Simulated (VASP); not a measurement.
# SrAl20 in VASP: single point with PBE+D3(BJ)

Aim: the single point of SrAl20 with PBE+D3(BJ).

Everything below comes from runs of VASP 6.6.1. Logs are shortened: lines on timing, memory, paths and dates and some standing lists are left out, and cuts for length are marked.

## 1. The cell of the first run

The cell holds a slab with vacuum, 21 atoms: a = 8.100 Å, b = 5.728 Å, c = 26.201 Å, α = 90.00°, β = 90.00°, γ = 90.00°.

## 2. Single point, PBE+D3(BJ)

File INCAR:

```
PREC     = Accurate       # precision mode
ENCUT    = 520            # plane-wave cutoff, eV
EDIFF    = 1E-7           # SCF threshold, eV
ISMEAR   = -1             # smearing method
SIGMA    = 0.1            # smearing width, eV
LREAL    = Auto         
LASPH    = True           # aspherical terms in the spheres
NELM     = 80             # most SCF steps
ALGO     = Normal         # electronic algorithm
ISIF     = 2              # what is computed and relaxed
LWAVE    = False          # write WAVECAR
LCHARG   = False          # write CHGCAR
LDIPOL   = True         
IDIPOL   = 3            
DIPOL    = 0.5 0.5 0.460
GGA      = PE             # functional
IVDW     = 12             # dispersion correction
NBANDS   = 51             # bands
```

File KPOINTS:

```
Automatic mesh
0
Gamma
  4 5 1
```

File POSCAR:

```
SrAl20
1.0
    8.1000000000      0.0000000000      0.0000000000
    0.0000000000      5.7275649276      0.0000000000
    0.0000000000      0.0000000000     26.2007404159
Al Sr
20 1
Direct
    0.0000000000      0.0000000000      0.3435017430
    0.2500000000      0.2500000000      0.3981525356
   -0.0025336635      0.0000000000      0.4498176709
    0.2500000000      0.2415815807      0.5067888098
   -0.0360896869      0.0000000000      0.5532549864
    0.0000000000      0.5000000000      0.3435017430
    0.2500000000      0.7500000000      0.3981525356
    0.0073429863      0.5000000000      0.4529189009
    0.2500000000      0.7584184193      0.5067888098
    0.0228803005      0.5000000000      0.5635229708
    0.5000000000      0.0000000000      0.3435017430
    0.7500000000      0.2500000000      0.3981525356
    0.5025336635      0.0000000000      0.4498176709
    0.7500000000      0.2697146366      0.5039637364
    0.5360896869      0.0000000000      0.5532549864
    0.5000000000      0.5000000000      0.3435017430
    0.7500000000      0.7500000000      0.3981525356
    0.4926570137      0.5000000000      0.4529189009
    0.7500000000      0.7302853634      0.5039637364
    0.4771196995      0.5000000000      0.5635229708
    0.2500000000      0.0000000000      0.6261983777
```

Potentials or basis: VASP PAW PBE potentials, release 64 (Al, Sr_sv).

Run with:

```bash
$ cat potpaw_PBE.64/Al/POTCAR potpaw_PBE.64/Sr_sv/POTCAR > POTCAR
$ mpirun -np 1 vasp_std > vasp.out
```

OUTCAR:

```text
PREC = Accurate
   ENCUT = 520
   EDIFF = 1E-7
   ISMEAR = -1
   LREAL = Auto
   LASPH = True
   NELM = 80
   ISIF = 2
   GGA = PE
   IVDW = 12
 IVDW          = 12

 ion  position               nearest neighbor table
   1  0.000  0.000  0.344-   3 2.79   2 2.86   7 2.86  12 2.86  17 2.86   6 2.86   6 2.86
   2  0.250  0.250  0.398-   8 2.82  18 2.82  13 2.84   3 2.84   4 2.85  11 2.86   6 2.86  16 2.86
                             1 2.86   7 2.86   7 2.86
   3  0.997  0.000  0.450-   5 2.72   1 2.79  12 2.81  17 2.81   2 2.84   7 2.84   8 2.87   8 2.87
                             9 2.89   4 2.89  19 2.90  14 2.90
   4  0.250  0.242  0.507-   9 2.77  10 2.79  20 2.79  18 2.84   8 2.84   2 2.85   3 2.89  13 2.89
                             9 2.96   5 2.96  15 2.96  21 3.42
   5  0.964  0.000  0.553-  14 2.66  19 2.66   3 2.72  10 2.92  10 2.92   4 2.96   9 2.96  21 3.00
[... 19 lines left out ...]
  16  0.500  0.500  0.344-   2 2.86   7 2.86  12 2.86  17 2.86  11 2.86  11 2.86  18 2.87
  17  0.750  0.750  0.398-  19 2.77  13 2.81   3 2.81  11 2.86   1 2.86  16 2.86   6 2.86  12 2.86
                            12 2.86   8 2.91  18 2.91
  18  0.493  0.500  0.453-  14 2.81  19 2.81   2 2.82   7 2.82   4 2.84   9 2.84  13 2.87  13 2.87
                            16 2.87  20 2.90  17 2.91  12 2.91
  19  0.750  0.730  0.504-  14 2.64   5 2.66  15 2.66  17 2.77   8 2.81  18 2.81   3 2.90  13 2.90
                            10 3.01  20 3.01  14 3.09
  20  0.477  0.500  0.564-   4 2.79   9 2.79  18 2.90  15 2.92  15 2.92  19 3.01  14 3.01  21 3.78
                            21 3.78
  21  0.250  0.000  0.626-   5 3.00  15 3.00   9 3.42   4 3.42  10 3.78  20 3.78  10 3.78  20 3.78

  LATTYP: Found a simple orthorhombic cell.
 ALAT       =     5.7275649276
 B/A-ratio  =     1.4142135624
 C/A-ratio  =     4.5744990667

  Lattice vectors:

 A1 = (   0.0000000000,  -5.7275649276,   0.0000000000)
 A2 = (   8.1000000000,   0.0000000000,   0.0000000000)
 A3 = (   0.0000000000,   0.0000000000,  26.2007404159)

Analysis of symmetry for initial positions (statically):
=====================================================================
 Subroutine PRICEL returns:
 Original cell was already a primitive cell.

 Routine SETGRP: Setting up the symmetry group for a
 simple orthorhombic supercell.

 Subroutine GETGRP returns: Found  4 space group operations
 (whereof  2 operations were pure point group operations)
 out of a pool of  8 trial point group operations.

The static configuration has the point symmetry C_1h.
 The point group associated with its full space group is C_2v.

Analysis of symmetry for dynamics (positions and initial velocities):
=====================================================================
 Subroutine PRICEL returns:
 Original cell was already a primitive cell.

 Routine SETGRP: Setting up the symmetry group for a
 simple orthorhombic supercell.

 Subroutine GETGRP returns: Found  4 space group operations
 (whereof  2 operations were pure point group operations)
 out of a pool of  8 trial point group operations.

The dynamic configuration has the point symmetry C_1h.
 The point group associated with its full space group is C_2v.

 Subroutine INISYM returns: Found  4 space group operations
 (whereof  2 operations are pure point group operations),
 and found     1 'primitive' translations

----------------------------------------------------------------------------------------

                                     Primitive cell

  volume of cell :    1215.5382

  direct lattice vectors                    reciprocal lattice vectors
     8.100000000  0.000000000  0.000000000     0.123456790  0.000000000  0.000000000
     0.000000000  5.727564928  0.000000000     0.000000000  0.174594267  0.000000000
     0.000000000  0.000000000 26.200740416     0.000000000  0.000000000  0.038166860

  length of vectors
     8.100000000  5.727564928 26.200740416     0.123456790  0.174594267  0.038166860

  position of ions in fractional coordinates (direct lattice)
     0.000000000  0.000000000  0.343501743
     0.250000000  0.250000000  0.398152536
     0.997466336  0.000000000  0.449817671
     0.250000000  0.241581581  0.506788810
     0.963910313  0.000000000  0.553254986
     0.000000000  0.500000000  0.343501743
[... 13 lines left out ...]
     0.477119700  0.500000000  0.563522971
     0.250000000  0.000000000  0.626198378

  ion indices of the primitive-cell ions
   primitive index   ion index
                 1           1
                 2           2
                 3           3
                 4           4
                 5           5
                 6           6
[... 13 lines left out ...]
                20          20
                21          21

----------------------------------------------------------------------------------------

 KPOINTS: Automatic mesh

Automatic generation of k-mesh.
 Grid dimensions read from file:
 generate k-points for:    4    5    1

 Generating k-lattice:

  Cartesian coordinates                     Fractional coordinates (reciprocal lattice)
     0.030864198  0.000000000  0.000000000     0.250000000  0.000000000  0.000000000
     0.000000000  0.034918853  0.000000000     0.000000000  0.200000000  0.000000000
     0.000000000  0.000000000  0.038166860     0.000000000  0.000000000  1.000000000

  Length of vectors
     0.030864198  0.034918853  0.038166860

  Shift w.r.t. Gamma in fractional coordinates (k-lattice)
     0.000000000  0.000000000  0.000000000

 Subroutine IBZKPT returns following result:
 ===========================================

 Found      9 irreducible k-points:

 Following reciprocal coordinates:
            Coordinates               Weight
  0.000000  0.000000  0.000000      1.000000
  0.250000  0.000000  0.000000      2.000000
  0.500000  0.000000  0.000000      1.000000
  0.000000  0.200000  0.000000      2.000000
  0.250000  0.200000  0.000000      4.000000
  0.500000  0.200000  0.000000      2.000000
  0.000000  0.400000  0.000000      2.000000
  0.250000  0.400000  0.000000      4.000000
  0.500000  0.400000  0.000000      2.000000
   k-points           NKPTS =      9   k-points in BZ     NKDIM =      9   number of bands    NBANDS=     51
   number of dos      NEDOS =    301   number of ions     NIONS =     21
   total plane-waves  NPLWV = 564480
   dimension x,y,z NGX =    60 NGY =   48 NGZ =  196
   dimension x,y,z NGXF=   120 NGYF=   96 NGZF=  392
   ions per type =              20   1
   NGX,Y,Z   is equivalent  to a cutoff of  12.31, 13.93, 12.44 a.u.
   NGXF,Y,Z  is equivalent  to a cutoff of  24.63, 27.86, 24.87 a.u.
 SYSTEM =  unknown system
   PREC   = accura    normal or accurate (medium, high low for compatibility)
   ISTART =      0    job   : 0-new  1-cont  2-samecut
   ICHARG =      2    charge: 1-file 2-atom 10-const
   ISPIN  =      1    spin polarized calculation?
   LNONCOLLINEAR =      F non collinear calculations
   LSORBIT =      F    spin-orbit coupling
   LASPH  =      T    aspherical Exc in radial PAW
   ENCUT  =  520.0 eV  38.22 Ry    6.18 a.u.  15.06 10.65 48.72*2*pi/ulx,y,z
   NELM   =     80;   NELMIN=  2; NELMDL= -5     # of ELM steps
   EDIFF  = 0.1E-06   stopping-criterion for ELM
   LREAL  =      T    real-space projection
   EDIFFG = 0.1E-05   stopping-criterion for IOM
   NSW    =      0    number of steps for IOM
   IBRION =     -1    ionic relax: 0-MD 1-quasi-New 2-CG
   NFREE  =      0    steps in history (QN), initial steepest desc. (CG)
   ISIF   =      2    stress and relaxation
   ISYM   =      2    0-nonsym 1-usesym 2-fastsym
   POTIM  = 0.5000    time-step for ionic-motion
   TEBEG  =    0.0;   TEEND  =   0.0 temperature during run
   PSTRESS=    0.0 pullay stress
   NELECT =      70.0000    total number of electrons
   NUPDOWN=      -1.0000    fix difference up-down
   EMIN   =  10.00;   EMAX   =-10.00  energy-range for DOS
   EFERMI =   0.00;   METHOD = LEGACY
   ISMEAR =    -1;   SIGMA  =   0.10  broadening in eV -4-tet -1-fermi 0-gaus
   EFERMI_NEDOS =   21; number of points for ismear=-14 and -15
   IALGO  =     38    algorithm
   IMIX   =      4    mixing-type and parameters
     AMIX     =   0.40;   BMIX     =  1.00
     AMIX_MAG =   1.60;   BMIX_MAG =  1.00
  volume/ion in A,a.u.               =      57.88       390.61
  Fermi-wavevector in a.u.,A,eV,Ry     =   0.632195  1.194676  5.437854  0.399671
  Thomas-Fermi vector in A             =   1.695429
   LORBIT       =      0    0 simple, 1 ext, 2 COOP (PROOUT), +10 PAW based schemes
   GGA     = PE    functional components
   LHFCALC =     F    Hartree Fock is set to
   AEXX    =    0.0000 exact exchange contribution
   IVDW    =    12    specifies the selected vdW correction
   LEPSILON=     F    determine dielectric tensor
   LRPA    =     F    only Hartree local field effects (RPA)
 non-spin polarized calculation
  energy-cutoff  :      520.00
  volume of cell :     1215.54
 maximum number of plane-waves:     32796
   NGX = 31   NGY = 21   NGZ = 97

 dipolmoment           0.000000      0.000000      0.000055 electrons x Angstroem

 number of electron      69.9999999 magnetization

 dipolmoment           0.000000      0.000000     -0.454953 electrons x Angstroem

 Free energy of the ion-electron system (eV)
  ---------------------------------------------------
  ext. energy  EPLUGINS =         0.00000000
  ---------------------------------------------------
  free energy    TOTEN  =       -71.64237530 eV

  energy without entropy =      -71.30718970  energy(sigma->0) =      -71.47478250

 E-fermi :   0.1051     XC(G=0):  -3.8785

 val. band max:        0.0843800855   @ k =   0.5000   0.0000   0.0000
 cond. band min:       0.1071433732   @ k =   0.0000   0.4000   0.0000
 fundamental gap:      0.0227632877
 Fermi energy:         0.1050523529

 k-point     1 :       0.0000    0.0000    0.0000
  band No.  band energies     occupation
      1     -36.4711      2.00000
      2     -18.5901      2.00000
      3     -18.4873      2.00000
      4     -18.4473      2.00000
      5     -10.5759      2.00000
      6      -8.7721      2.00000
[... 439 lines left out ...]
     46       2.1805      0.00000
     47       2.3139      0.00000
 [bands above 47 left out]

------------------------ aborting loop because EDIFF is reached ----------------------------------------

 vacuum level on the upper side and lower side of the slab       (xc-potential included)        -0.934         0.836

 Edisp (eV)   -4.92146

 E8    (eV) :    -2.3144

  FORCE on cell =-STRESS in cart. coord.  units (eV):
  Direction    XX          YY          ZZ          XY          YZ          ZX
  --------------------------------------------------------------------------------------
  -------------------------------------------------------------------------------------
  Total      -8.54850   -11.38358    -1.56355     0.00000     0.00000     0.00000
  in kB     -11.26762   -15.00447    -2.06089     0.00000     0.00000     0.00000
  external pressure =       -9.44 kB  Pullay stress =        0.00 kB

 VOLUME and BASIS-vectors are now :
 -----------------------------------------------------------------------------
  energy-cutoff  :      520.00
  volume of cell :     1215.54
      direct lattice vectors                 reciprocal lattice vectors
     8.100000000  0.000000000  0.000000000     0.123456790  0.000000000  0.000000000
     0.000000000  5.727564928  0.000000000     0.000000000  0.174594267  0.000000000
     0.000000000  0.000000000 26.200740416     0.000000000  0.000000000  0.038166860

 POSITION                                       TOTAL-FORCE (eV/Angst)
 -----------------------------------------------------------------------------------
      0.00000      0.00000      9.00000        -0.015276     -0.000000      0.200783
      2.02500      1.43189     10.43189         0.000000     -0.020777     -0.216100
      8.07948      0.00000     11.78556        -0.003560     -0.000000      0.000483
      2.02500      1.38367     13.27824         0.000000      0.004206     -0.005146
      7.80767      0.00000     14.49569        -0.006271     -0.000000     -0.005403
      0.00000      2.86378      9.00000         0.058413     -0.000000      0.333378
[... 13 lines left out ...]
      3.86467      2.86378     14.76472         0.000971     -0.000000     -0.003890
      2.02500      0.00000     16.40686         0.000000     -0.000000      0.013121
 -----------------------------------------------------------------------------------
    total drift:                                0.000000     -0.000000      0.007819

  FREE ENERGIE OF THE ION-ELECTRON SYSTEM (eV)
  ---------------------------------------------------
  free  energy   TOTEN  =       -76.5638342087 eV

  energy  without entropy=      -76.2286486080  energy(sigma->0) =      -76.39624141

 vacuum level on the upper side and lower side of the slab         2.223         4.017
```

Run time: 32 min. Hardware: 1 thread of Intel Xeon Platinum 8259CL at 2.50GHz (Skylake/Cascade Lake), shared host; peak memory 1.2 GiB.

Results:

```yaml
Free_energy: -76.5638 eV
Largest_force: 0.338 eV/Å
Band_gap_on_the_k_mesh: zero (bands 35 and 36 overlap by 0.47 eV)
Dispersion_energy_per_atom: -0.234 eV
```

Forces in eV/Å, atoms in the order of the input:
```
Al  -0.015  0.000  0.201
Al   0.000 -0.021 -0.216
Al  -0.004  0.000  0.000
Al   0.000  0.004 -0.005
Al  -0.006  0.000 -0.005
Al   0.058  0.000  0.333
Al   0.000  0.021 -0.216
Al   0.003  0.000  0.001
Al   0.000 -0.004 -0.005
Al  -0.001  0.000 -0.004
Al   0.015  0.000  0.201
Al   0.000  0.050 -0.312
Al   0.004  0.000  0.000
Al   0.000 -0.002  0.000
Al   0.006  0.000 -0.005
Al  -0.058  0.000  0.333
Al   0.000 -0.050 -0.312
Al  -0.003  0.000  0.001
Al   0.000  0.002  0.000
Al   0.001  0.000 -0.004
Sr   0.000  0.000  0.013
```

The gap in the log of VASP goes by the Fermi energy; the results here count the filled bands.